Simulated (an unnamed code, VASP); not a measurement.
# CuCl in two plane-wave programs, part 2 of 2

Wanted: the spread between two codes on one cell, functional and k mesh. The cell is generated by rule, not measured, and may not be a known phase. The cell is taken from a series of runs on this material, whose earlier steps may have relaxed, scaled, displaced or heated it; both programs get it as it stands.

VASP 6.6.1 and the unnamed code.

So far: The structure; the unnamed code: relaxation of cell and atoms, PBEsol, pair 1; VASP: relaxation of cell and atoms, PBEsol, pair 1; Side by side.

## 5. The unnamed code: relaxation of cell and atoms, PBEsol, pair 2

Level of this step: the unnamed code beside VASP: Kohn-Sham DFT, plane waves, PBEsol (unnamed code).

The relaxed volume is the usual yardstick between codes: in a stiff, nearly cubic crystal its relative difference is about their pressure difference at one cell divided by the bulk modulus. This pair takes another cell of the material, with 2 atoms against 4 for the pair before.

The cell is taken from a series of runs on this material, whose earlier steps may have relaxed, scaled, displaced or heated it; both programs get it as it stands.

The input, input.yaml:

```yaml
crystal:
  lattice:
    - [3.115290067, 0.0, 0.0]
    - [0.0, 3.115290067, 0.0]
    - [0.0, 0.0, 3.115290067]
  atoms:
    - { symbol: Cu, position: [0.0, 0.0, 0.0] }
    - { symbol: Cl, position: [0.5, 0.5, 0.5] }
kpoints:
  mp_grid: { grid: [16, 16, 16] }
hamiltonian:
  xc: pbesol
  pseudopotentials: { kind: paw, paw: { folder: soft_1 }, xc_functional: pbe }
scf:
  occupations: { method: methfessel_paxton, width: 0.2 }
output:
  forces: true
  stress: true
  eigenvalues: true
relax:
  adjacent_minimum: "off"
  f_tol: 0.001
  max_steps: 60
  cell: { stress_tol: 0.01 }
```

On the command line:

```sh
$ dft run input.yaml --threads 4 --pin off --max-ram 10240MiB --backend cpu --events-out ev --progress --plain --runs-dir out
```

Numbers of over 12 decimals in the logs are rounded to 6 here.

What it wrote:

```text
[...]
Crystal: 2 atoms, lattice volume = 30.234 Å³
Basis set: ecut = 420 eV, 619 PW (Γ), exchange–correlation on 48×48×48 points (8 copies of the dense FFT grid, shifted against one another)
Bands: 17, of which v1, the nominal top of the filled ones, is band 13 counted from 1 (12 counted from 0)
Symmetry: 48 space group operations
[...]
k-points: 165 of 4096
[...]
k-point 164: bands = [... 9 lower, 9.6339, 10.3570, 10.3570, 10.3570, 13.2195, 13.2195, 13.2195, 16.2056]
--- Relaxed structure (3 steps of the walk, 3 accepted, 1 SCFs on fresh bases) ---
[...]
cell:  # Å, volume = 30.2117 Å³
    - [3.114525, 0, 0]
    - [0, 3.114525, 0]
    - [0, 0, 3.114525]
  atoms:
    - { symbol: Cu, position: [0, 0, 0] }
    - { symbol: Cl, position: [0.5, 0.5, 0.5] }
[key lines of the parts left out:]
SCF converged after 7 iterations
Free energy (F): -7649.478578 eV
Fermi energy:    10.454871 eV
P = ⅓ Tr σ = 0.0006 GPa (0.006 kbar)
```

Run time: 5.8 s. Hardware: 4 threads of Arm Neoverse V1, shared host; peak memory 0.38 GiB.

## 6. VASP: relaxation of cell and atoms, PBEsol, pair 2

The same cell, functional, mesh and smearing now go to VASP, with its own data sets.

The input, INCAR:

```
SYSTEM = CuCl
PREC = Accurate
ENCUT = 600
EDIFF = 1E-07
NELM = 120
ISMEAR = 1
SIGMA = 0.2
LREAL = .FALSE.
ALGO = Normal
GGA = PS
NBANDS = 15
LASPH = .TRUE.
LORBIT = 11
LWAVE = .FALSE.
LCHARG = .FALSE.
ISIF = 3
IBRION = 2
NSW = 80
EDIFFG = -0.005
GGA_COMPAT = .FALSE.
NELMIN = 4
KPAR = 2
```

The input, POSCAR:

```
CuCl
1.0
    3.1152900000      0.0000000000      0.0000000000
    0.0000000000      3.1152900000      0.0000000000
    0.0000000000      0.0000000000      3.1152900000
Cu Cl
1 1
Direct
    0.0000000000      0.0000000000      0.0000000000
    0.5000000000      0.5000000000      0.5000000000
```

The input, KPOINTS:

```
Automatic mesh
0
Gamma
16 16 16
0 0 0
```

Potentials, in the order of the species: Cu and Cl (PBE family, release 64).

On the command line:

```sh
$ mpirun -np 2 vasp_std
```

What it wrote:

```text
[banner, memory and clock lines left out]
running    2 mpi-ranks, on    1 nodes
[...]
[... a notice as in an earlier step ...]

 LDA part: xc-table for (Slater+PW92), standard interpolation
 POSCAR, INCAR and KPOINTS ok, starting setup
[...]
entering main loop
       N       E                     dE             d eps       ncg     rms          rms(c)
DAV:   1     0.117070200110E+03    0.11707E+03   -0.95270E+03  5085   0.180E+03
DAV:   2     0.288813138610E+01   -0.11418E+03   -0.10482E+03  5377   0.302E+02
DAV:   3    -0.642370433892E+01   -0.93118E+01   -0.90272E+01  6333   0.869E+01
DAV:   4    -0.663179599838E+01   -0.20809E+00   -0.20787E+00  5696   0.121E+01
[...]
DAV:  12    -0.623162001328E+01    0.44594E-05   -0.89032E-06  7929   0.779E-02    0.137E-02
DAV:  13    -0.623161948104E+01    0.53223E-06   -0.26640E-06  6643   0.411E-02    0.314E-03
DAV:  14    -0.623161949608E+01   -0.15040E-07   -0.21318E-07  4952   0.489E-03
   1 F= -.62316195E+01 E0= -.62343515E+01  d E =-.623162E+01
[...]
N       E                     dE             d eps       ncg     rms          rms(c)
DAV:   1    -0.623224481177E+01   -0.62533E-03   -0.92860E-03  4999   0.209E+00    0.201E-01
DAV:   2    -0.623184576586E+01    0.39905E-03   -0.42350E-03  5076   0.190E+00    0.790E-02
DAV:   3    -0.623165038005E+01    0.19539E-03   -0.81645E-04  5265   0.919E-01    0.358E-02
DAV:   4    -0.623163429332E+01    0.16087E-04   -0.44913E-05  7499   0.858E-02    0.171E-02
DAV:   5    -0.623163103136E+01    0.32620E-05   -0.21269E-06  7683   0.396E-02    0.524E-03
DAV:   6    -0.623163056248E+01    0.46888E-06   -0.58010E-07  6209   0.719E-03    0.764E-04
DAV:   7    -0.623163058002E+01   -0.17542E-07   -0.16986E-08  2853   0.140E-03
   2 F= -.62316306E+01 E0= -.62343687E+01  d E =-.110839E-04
 trial-energy change:   -0.000011  1 .order   -0.000014   -0.000032    0.000005
 step:   0.8069(harm=  0.8731)  dis= 0.00000  next Energy=    -6.231631 (dE=-0.116E-04)
 reached required accuracy - stopping structural energy minimisation
```

Parts of OUTCAR (step 6):

```text
  Total       -0.0030571     -0.0030571     -0.0030571     -0.0000000      0.0000000     -0.0000000
  in kB       -0.1617590     -0.1617590     -0.1617590     -0.0000000      0.0000000     -0.0000000
  external PRESSURE =      -0.1617590 kB  Pullay stress =       0.0000000 kB

 POSITION                                       TOTAL-FORCE (eV/Angst)
 -----------------------------------------------------------------------------------
      0.00000      0.00000      0.00000         0.000000      0.000000      0.000000
      1.55844      1.55844      1.55844        -0.000000     -0.000000      0.000000
 -----------------------------------------------------------------------------------
    total drift:                               -0.000000      0.000000      0.000000

  FREE ENERGIE OF THE ION-ELECTRON SYSTEM (eV)
  ---------------------------------------------------
  free  energy   TOTEN  =        -6.2316305800 eV

  energy  without entropy=       -6.2398450100  energy(sigma->0) =       -6.23436872

[... 1 part as in an earlier step ...]

[... 3 further parts left out ...]
[key lines of the parts left out:]
E-fermi :   6.0267
```

Oxides and halides of Cu are often magnetic insulators, and a metal at this level, without U or exact exchange, may be an artefact.

## 7. Comparison

What differs besides the data sets and the points named for the pairs above, as far as they apply: the data sets hold 26 valence electrons in the unnamed code (on its PAW soft_1 files) and 18 in VASP. Total energies have different zeros and are not compared.

Both answers:

```tsv
quantity	unnamed code	VASP	difference
volume (Å³)	30.21	30.28	-0.23 %
edge a after relaxation, in the typed setting (Å)	3.115	3.117	-0.08 %
```

## 8. Results

* difference in volume (relaxation of cell and atoms, PBEsol, pair 1): -0.41 %
* difference in volume (relaxation of cell and atoms, PBEsol, pair 2): -0.23 %

The difference in volume is -0.41 % (relaxation of cell and atoms, PBEsol, pair 1), within the 1.2 % picked in this series as the mark of a large difference, as far as the stopping tolerances let one tell. The data sets hold unlike numbers of valence electrons (52 in the unnamed code and 36 in VASP and 26 in the unnamed code and 18 in VASP), so part of the differences may come from the potentials. 1 further pair of this series is not shown here. How closely two codes agree says nothing of how well the functional describes the real material.

[Lines on the potential files, build, host, timing and source positions are cut from VASP's logs without a mark.]

[Logs are printed without paths, hosts, clocks, repeated set-up lines and the standing remarks that a program may print on its own settings, such as how far it seeks lower states.]

[Hosts, paths, dates, database ids (printed as entryN), source tags and the programs' standing remarks are cut or masked in the printed files.]

[VASP runs that did not converge can be left out without a line of their own.]
